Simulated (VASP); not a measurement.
Calculation: LDA (Ceperley-Alder, Perdew-Zunger), VASP's LDA PAW potentials (set 64) (plane waves; VASP 6.6.1).

Gaps are without spin-orbit coupling.

Q: Order these relaxed crystals by band gap, smallest first: BN, R3m (160); MgSe, Fm-3m (225); NaH, Fm-3m (225); Be2C, Fm-3m (225).

A: Be2C, Fm-3m (225) (1.20 eV), MgSe, Fm-3m (225) (1.71 eV), NaH, Fm-3m (225) (3.57 eV), BN, R3m (160) (3.94 eV)
